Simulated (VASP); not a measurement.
# Tl2Te (antifluorite type (invented)) (Fm-3m) in VASP: a series of runs, part 2 of 2

VASP 6.6.1.

**3. Single point, RPBE**

INCAR reads:

```
PREC = Accurate
ENCUT = 520
EDIFF = 1E-7
ISMEAR = 0
SIGMA = 0.01
LREAL = F
LASPH = T
NELM = 80
ALGO = Normal
ISIF = 2
LWAVE = F
LCHARG = T
GGA = RP
LELF = T
LVHAR = T
NBANDS = 23
```

KPOINTS reads:

```
regular mesh
0
Gamma
  8 8 8
```

POSCAR reads:

```
Tl2Te
1.0
    0.0000000000      3.9705654459      3.9705654459
    3.9705654459      0.0000000000      3.9705654459
    3.9705654459      3.9705654459      0.0000000000
Te Tl
1 2
Direct
    0.0000000000      0.0000000000      0.0000000000
    0.2500000000      0.2500000000      0.2500000000
    0.7500000000      0.7500000000      0.7500000000
```

Potentials or basis: VASP PAW PBE potentials, release 64 (Te, Tl_d).

Started as:

```console
> cat potpaw_PBE.64/Te/POTCAR potpaw_PBE.64/Tl_d/POTCAR > POTCAR
> mpirun -np 1 vasp_std > vasp.out
```

OUTCAR:

```text
PREC = Accurate
   ENCUT = 520
   EDIFF = 1E-7
   ISMEAR = 0
   LREAL = F
   LASPH = T
   NELM = 80
   ISIF = 2
   GGA = RP

 ion  position               nearest neighbor table
   1  0.000  0.000  0.000-   3 3.44   3 3.44   3 3.44   2 3.44   3 3.44   2 3.44   2 3.44   2 3.44

   2  0.250  0.250  0.250-   1 3.44   1 3.44   1 3.44   1 3.44   3 3.97   3 3.97   3 3.97   3 3.97
                             3 3.97   3 3.97
   3  0.750  0.750  0.750-   1 3.44   1 3.44   1 3.44   1 3.44   2 3.97   2 3.97   2 3.97   2 3.97
                             2 3.97   2 3.97

  LATTYP: Found a face centered cubic cell.
 ALAT       =     7.9411308918

  Lattice vectors:

 A1 = (   0.0000000000,   3.9705654459,   3.9705654459)
 A2 = (   3.9705654459,   0.0000000000,   3.9705654459)
 A3 = (   3.9705654459,   3.9705654459,   0.0000000000)

Analysis of symmetry for initial positions (statically):
[... 6 lines left out ...]

 Subroutine GETGRP returns: Found 48 space group operations
 (whereof 48 operations were pure point group operations)
 out of a pool of 48 trial point group operations.

The static configuration has the point symmetry O_h .

Analysis of symmetry for dynamics (positions and initial velocities):
[... 6 lines left out ...]

 Subroutine GETGRP returns: Found 48 space group operations
 (whereof 48 operations were pure point group operations)
 out of a pool of 48 trial point group operations.

The dynamic configuration has the point symmetry O_h .

 Subroutine INISYM returns: Found 48 space group operations
 (whereof 48 operations are pure point group operations),
 and found     1 'primitive' translations

----------------------------------------------------------------------------------------

                                     Primitive cell

  volume of cell :     125.1950

  direct lattice vectors                    reciprocal lattice vectors
     0.000000000  3.970565446  3.970565446    -0.125926649  0.125926649  0.125926649
     3.970565446  0.000000000  3.970565446     0.125926649 -0.125926649  0.125926649
[... 100 lines left out ...]
   EMIN   =  10.00;   EMAX   =-10.00  energy-range for DOS
   EFERMI =   0.00;   METHOD = LEGACY
   ISMEAR =     0;   SIGMA  =   0.01  broadening in eV -4-tet -1-fermi 0-gaus
   EFERMI_NEDOS =   21; number of points for ismear=-14 and -15
   IALGO  =     38    algorithm
   IMIX   =      4    mixing-type and parameters
     AMIX     =   0.40;   BMIX     =  1.00
     AMIX_MAG =   1.60;   BMIX_MAG =  1.00
  volume/ion in A,a.u.               =      41.73       281.62
  Fermi-wavevector in a.u.,A,eV,Ry     =   1.038953  1.963336 14.686439  1.079423
  Thomas-Fermi vector in A             =   2.173461
   LORBIT       =      0    0 simple, 1 ext, 2 COOP (PROOUT), +10 PAW based schemes
   GGA     = RP    functional components
   LHFCALC =     F    Hartree Fock is set to
   AEXX    =    0.0000 exact exchange contribution
   IVDW    =     0    specifies the selected vdW correction
   LEPSILON=     F    determine dielectric tensor
   LRPA    =     F    only Hartree local field effects (RPA)
 non-spin polarized calculation
 Gauss-broadening in eV      SIGMA  =   0.01
  energy-cutoff  :      520.00
  volume of cell :      125.20
 maximum number of plane-waves:      3386
 NGX is ok and might be reduce to    42
   NGX = 21   NGY = 21   NGZ = 21

 number of electron      32.0000008 magnetization

 Free energy of the ion-electron system (eV)
  ---------------------------------------------------
  ext. energy  EPLUGINS =         0.00000000
  ---------------------------------------------------
  free energy    TOTEN  =        -7.46282265 eV

  energy without entropy =       -7.46282265  energy(sigma->0) =       -7.46282265

 E-fermi :   3.8474     XC(G=0):  -7.8520

 val. band max:        3.7683536523   @ k =   0.5000   0.5000   0.0000
 cond. band min:       4.1378668946   @ k =  -0.3750   0.5000   0.1250
 fundamental gap:      0.3695132423
 Fermi energy:         3.8473991774

 k-point     1 :       0.0000    0.0000    0.0000
  band No.  band energies     occupation
      1      -7.7422      2.00000
      2      -7.7422      2.00000
      3      -7.6985      2.00000
      4      -7.6985      2.00000
      5      -7.6985      2.00000
      6      -7.5712      2.00000
[... 613 lines left out ...]
     22       8.8152      0.00000
     23      10.8416      0.00000

 [... further k-points ...]
[... 5 lines left out ...]
  --------------------------------------------------------------------------------------
  -------------------------------------------------------------------------------------
  Total        1.0108095      1.0108095      1.0108095      0.0000000      0.0000000     -0.0000000
  in kB       12.9357864     12.9357864     12.9357864      0.0000000      0.0000000     -0.0000000
  external PRESSURE =      12.9357864 kB  Pullay stress =       0.0000000 kB

 VOLUME and BASIS-vectors are now :
 -----------------------------------------------------------------------------
  energy-cutoff  :      520.00
  volume of cell :      125.20
      direct lattice vectors                 reciprocal lattice vectors
     0.000000000  3.970565446  3.970565446    -0.125926649  0.125926649  0.125926649
     3.970565446  0.000000000  3.970565446     0.125926649 -0.125926649  0.125926649
     3.970565446  3.970565446  0.000000000     0.125926649  0.125926649 -0.125926649

 POSITION                                       TOTAL-FORCE (eV/Angst)
 -----------------------------------------------------------------------------------
      0.00000      0.00000      0.00000         0.000000      0.000000      0.000000
      1.98528      1.98528      1.98528         0.000000      0.000000      0.000000
      5.95585      5.95585      5.95585        -0.000000     -0.000000     -0.000000
 -----------------------------------------------------------------------------------
    total drift:                               -0.000000     -0.000000     -0.000000

  FREE ENERGIE OF THE ION-ELECTRON SYSTEM (eV)
  ---------------------------------------------------
  free  energy   TOTEN  =        -7.4628226460 eV

  energy  without entropy=       -7.4628226460  energy(sigma->0) =       -7.46282265
```

Run time: 1.7 min. Hardware: 1 thread of Intel Xeon Platinum 8259CL at 2.50GHz (Skylake/Cascade Lake), shared host; peak memory 0.29 GiB.

What came out:

```yaml
Free_energy: -7.4628 eV
Pressure: 1.3 GPa
Band_gap_on_the_k_mesh: 0.37 eV, indirect (the least direct gap lies 1.6 meV higher)
```

Levels at points of the mesh, in eV from the valence-band top:
| k point | band 12 | band 13 | band 14 | band 15 | band 16 | band 17 | band 18 | band 19 | band 20 | band 21 |
| --- | --- | --- | --- | --- | --- | --- | --- | --- | --- | --- |
| (0.00, 0.00, 0.00) | -5.52 | -4.16 | -1.63 | -1.63 | -1.63 | 0.78 | 0.78 | 0.78 | 4.40 | 4.40 |
| (0.50, 0.00, 0.00) | -6.38 | -5.30 | -2.08 | -2.08 | -0.50 | 1.50 | 1.50 | 3.21 | 3.27 | 4.24 |
| (0.50, 0.50, 0.00) | -6.58 | -5.15 | -2.78 | -2.78 | 0.00 | 0.42 | 3.57 | 3.57 | 4.46 | 4.46 |

Caveat: the PAW data sets were made with another functional, which shifts forces and pressure a little; spin-orbit coupling is left out, which moves the levels of the heavy elements.

**4. Relaxation of cell and atoms, PBE**

INCAR reads:

```
PREC = Accurate ; ENCUT = 600
EDIFF = 1E-6 ; ISMEAR = 0
SIGMA = 0.02 ; LREAL = F
LASPH = T ; NELM = 100
ALGO = Normal ; ISIF = 3
LWAVE = F ; LCHARG = F
GGA = PE ; IBRION = 2
NSW = 100 ; EDIFFG = -0.005
```

KPOINTS is that of step 3.

POSCAR is that of step 3.

Started as:

```console
> cat potpaw_PBE.64/Te/POTCAR potpaw_PBE.64/Tl_d/POTCAR > POTCAR
> mpirun -np 1 vasp_std > vasp.out
```

It took 86 s on 1 thread of Intel Xeon Platinum 8259CL at 2.50GHz (Skylake/Cascade Lake), shared host; peak memory 0.35 GiB.

The run converged. Its results:

| Quantity | Value |
| --- | --- |
| Free energy | -8.3719 eV |
| Pressure after relaxing | 0.0 GPa |
| Band gap on the k mesh | 0.26 eV, direct |

Final structure:
```yaml
crystal:
  lattice:
    - [0.00000, 3.97057, 3.97057]
    - [3.97057, 0.00000, 3.97057]
    - [3.97057, 3.97057, 0.00000]
  atoms:
    - { symbol: Te, position: [0.00000, 0.00000, 0.00000] }
    - { symbol: Tl, position: [0.25000, 0.25000, 0.25000] }
    - { symbol: Tl, position: [0.75000, 0.75000, 0.75000] }
```

Levels at points of the mesh, in eV from the valence-band top:
```csv
k point,band 14,band 15,band 16,band 17,band 18,band 19
"(0.00, 0.00, 0.00)",-1.62,-1.62,-1.62,0.73,0.73,0.73
"(0.50, 0.00, 0.00)",-2.09,-2.09,-0.52,1.44,1.44,3.07
"(0.50, 0.50, 0.00)",-2.80,-2.80,-0.12,0.43,3.51,3.51
```

Caveat: the relaxation stopped at its first step, so nothing moved; spin-orbit coupling is left out, which moves the levels of the heavy elements.

**5. Overview**

| task | level | cell | cutoff (eV) | smearing | gap on the mesh (eV) | pressure (GPa) |
| --- | --- | --- | --- | --- | --- | --- |
| single point | PBE | as given | 520 | gaussian 0.02 eV | 0.26 | 0.0 |
| single point | RPBE | as given | 520 | gaussian 0.01 eV | 0.37 | 1.3 |
| relaxation of cell and atoms | PBE | relaxed | 600 | gaussian 0.02 eV | 0.26 | 0.0 |

Alike in all rows: potentials or basis VASP PAW PBE potentials, release 64 (Te, Tl_d); no spin polarisation; k mesh 8 × 8 × 8.

Caveats: spin-orbit coupling is left out, which moves the levels of the heavy elements; the PAW data sets were made with another functional, which shifts forces and pressure a little (some runs); the relaxation stopped at its first step, so nothing moved (some runs).

Total energies depend on the potentials used, so only differences within one code and one set of settings carry meaning.
